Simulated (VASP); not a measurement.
# WS2 in VASP: how settings move the LDA single point, part 2 of 2

The system is WS2, CdI2 type, a generated structure that needn't be the ground state.

VASP 6.6.1, plane waves, PAW; reference level LDA. Earlier steps stand in the parts before.

### Step 5. Try 3

INCAR reads:

```
ENCUT = 520.000000
SIGMA = 0.020000
EDIFF = 1.00e-07
GGA = CA
PREC = Accurate
IBRION = -1
ISIF = 2
ISMEAR = -1
NSW = 0
LASPH = .TRUE.
LCHARG = .FALSE.
LWAVE = .FALSE.
LREAL = .FALSE.
NBANDS = 25
NELM = 72
```

KPOINTS reads:

```
KPOINTS created by Atomic Simulation Environment
0
Gamma
12 12 4
0 0 0
```

POSCAR reads:

```
W  S
 1.0000000000000000
     3.2287643908896588    0.0000000000000000    0.0000000000000000
    -1.6143821954448294    2.7961919853450339   -0.0000000000000000
     0.0000000000000000   -0.0000000000000000    5.9936453114130721
 W   S
   1   2
Cartesian
 -0.0000000000000000  0.0000000000000000 -0.0000000000000000
  0.0000000000000001  1.8641279902300221  1.5384683658988785
  1.6143821954448292  0.9320639951150110  4.4551769455141939
```

Run with:

```sh
$ mpirun -np 1 vasp_std
```

Printed to the terminal (iteration lines stand in OSZICAR):

```text
POSCAR found type information on POSCAR W S
 POSCAR found :  2 types and       3 ions
 LDA part: xc-table for (Slater(with rela. corr.)+CA(PZ))
 , standard interpolation
 POSCAR, INCAR and KPOINTS ok, starting setup
 FFT: planning ... GRIDC
 FFT: planning ... GRID_SOFT
 FFT: planning ... GRID
 WAVECAR not read
 entering main loop
```

OSZICAR:

```text
N       E                     dE             d eps       ncg     rms          rms(c)
DAV:   1     0.196575152436E+03    0.19658E+03   -0.12317E+04  3450   0.103E+03
DAV:   2    -0.162414735090E+02   -0.21282E+03   -0.20261E+03  4029   0.291E+02
DAV:   3    -0.266882574601E+02   -0.10447E+02   -0.10328E+02  4267   0.623E+01
DAV:   4    -0.268201021800E+02   -0.13184E+00   -0.13175E+00  4082   0.762E+00
DAV:   5    -0.268221664899E+02   -0.20643E-02   -0.20641E-02  4452   0.993E-01    0.254E+01
DAV:   6    -0.255866176287E+02    0.12355E+01   -0.67895E+00  3728   0.142E+01    0.106E+01
DAV:   7    -0.254182013358E+02    0.16842E+00   -0.17657E+00  3536   0.637E+00    0.602E+00
DAV:   8    -0.253315210347E+02    0.86680E-01   -0.37622E-01  4047   0.318E+00    0.942E-01
DAV:   9    -0.253294653159E+02    0.20557E-02   -0.15083E-02  4231   0.763E-01    0.288E-01
DAV:  10    -0.253293623458E+02    0.10297E-03   -0.10295E-03  3996   0.194E-01    0.106E-01
DAV:  11    -0.253293594301E+02    0.29157E-05   -0.23203E-04  4021   0.795E-02    0.504E-02
DAV:  12    -0.253293582630E+02    0.11672E-05   -0.23450E-05  4168   0.308E-02    0.229E-02
DAV:  13    -0.253293582404E+02    0.22603E-07   -0.64930E-06  3989   0.126E-02    0.390E-03
DAV:  14    -0.253293582660E+02   -0.25623E-07   -0.36497E-07  3875   0.345E-03
   1 F= -.25329358E+02 E0= -.25328517E+02  d E =-.168158E-02
```

From OUTCAR:

```text
k-points           NKPTS =     69   k-points in BZ     NKDIM =     69   number of bands    NBANDS=     25

   NELECT =      26.0000    total number of electrons

   dimension x,y,z NGX =    24 NGY =   24 NGZ =   48
   dimension x,y,z NGXF=    48 NGYF=   48 NGZF=   96

  energy-cutoff  :      520.00
  volume of cell :       54.11
      direct lattice vectors                 reciprocal lattice vectors
     3.228764391  0.000000000  0.000000000     0.309716002  0.178814617  0.000000000
    -1.614382195  2.796191985  0.000000000     0.000000000  0.357629235  0.000000000
     0.000000000  0.000000000  5.993645311     0.000000000  0.000000000  0.166843373

 k-points in reciprocal lattice and weights: KPOINTS created by Atomic Simulation Env
   0.00000000  0.00000000  0.00000000       0.002
   0.08333333 -0.00000000  0.00000000       0.010
   0.16666667 -0.00000000  0.00000000       0.010
   0.25000000 -0.00000000  0.00000000       0.010
   0.33333333 -0.00000000  0.00000000       0.010
   0.41666667 -0.00000000  0.00000000       0.010
   0.50000000 -0.00000000  0.00000000       0.005
   0.08333333  0.08333333  0.00000000       0.010
[... 61 more k-points ...]

 E-fermi :   7.3312

 k-point     1 :       0.0000    0.0000    0.0000
  band No.  band energies     occupation
      1     -67.1395      2.00000
      2     -31.5584      2.00000
      3     -31.5584      2.00000
      4     -31.5328      2.00000
      5      -8.1816      2.00000
      6      -6.1920      2.00000
      7      -0.3103      2.00000
      8       2.9641      2.00000
      9       2.9641      2.00000
     10       5.6146      2.00000
     11       6.1770      2.00000
     12       6.4705      2.00000
     13       6.4705      2.00000
     14       6.7717      2.00000
     15       6.7717      2.00000
     16      10.6686      0.00000
     17      10.6686      0.00000
     18      12.8213      0.00000
     19      12.8298      0.00000
     20      16.4727      0.00000
     21      16.4727      0.00000
     22      18.3770      0.00000
     23      19.7457      0.00000
     24      20.2600      0.00000
     25      20.8544      0.00000

 k-point     2 :       0.0833   -0.0000    0.0000
  band No.  band energies     occupation
      1     -67.1386      2.00000
      2     -31.5787      2.00000
      3     -31.5632      2.00000
      4     -31.5292      2.00000
      5      -8.0642      2.00000
      6      -6.1768      2.00000
      7      -0.1647      2.00000
      8       2.7218      2.00000
      9       3.0308      2.00000
     10       5.4801      2.00000
     11       5.7704      2.00000
     12       5.8852      2.00000
     13       6.2151      2.00000
     14       7.1545      1.99971
     15       7.3432      0.71019
     16      10.4097      0.00000
     17      10.6501      0.00000
     18      13.2674      0.00000
     19      13.4414      0.00000
     20      16.1808      0.00000
     21      16.8387      0.00000
     22      18.3799      0.00000
     23      19.3045      0.00000
     24      19.5217      0.00000
     25      20.3974      0.00000

[... the tables of k-points 3 to 69 left out ...]

  Total       -1.8500751     -1.8500751     -0.9181090      0.0000000      0.0000000      0.0000000
  in kB      -54.7779226    -54.7779226    -27.1838174      0.0000000      0.0000000      0.0000000
  external PRESSURE =     -45.5798875 kB  Pullay stress =       0.0000000 kB

 POSITION                                       TOTAL-FORCE (eV/Angst)
 -----------------------------------------------------------------------------------
      0.00000      0.00000      0.00000        -0.000000      0.000000      0.000000
      0.00000      1.86413      1.53847        -0.000000      0.000000     -0.091048
      1.61438      0.93206      4.45518         0.000000     -0.000000      0.091048
 -----------------------------------------------------------------------------------
    total drift:                               -0.000000      0.000000     -0.000000

  FREE ENERGIE OF THE ION-ELECTRON SYSTEM (eV)
  ---------------------------------------------------
  free  energy   TOTEN  =       -25.3293582660 eV

  energy  without entropy=      -25.3276766864  energy(sigma->0) =      -25.32851748
```

Run time: 23 s. Hardware: 1 MPI rank of Intel Xeon 6975P-C, shared host; peak memory 0.21 GiB.

Changed: NBANDS = 25, NELM = 72. VASP runs to the end. Against the reference the energy moves by less than 0.1 meV/atom.

### Step 6. All runs together

This closing draws on all 2 parts.

| run | changed | ending | energy change (meV/atom) | pressure (GPa) | gap on the mesh (eV; negative: overlap) | electronic steps | time | usable |
| --- | --- | --- | --- | --- | --- | --- | --- | --- |
| ref. | – | converged | 0 | -4.6 | -1.36 | 15 | 22 s | yes |
| 1 | PREC = Low, NELM = 85 | converged | -0.1 | -4.5 | -1.36 | 15 | 16 s | yes |
| 2 | LREAL = Auto, ISMEAR = 0, SIGMA = 0.1, NELM = 95 | converged | -0.4 | -4.6 | -1.36 | 15 | 32 s | yes |
| 3 | NBANDS = 25, NELM = 72 | converged | 0.0 | -4.6 | -1.36 | 14 | 23 s | yes |

Of 3 altered inputs, 3 gave usable results. Among the usable ones with comparable energies, «LREAL = Auto, ISMEAR = 0, SIGMA = 0.1, NELM = 95» moves the energy most, by -0.4 meV/atom.
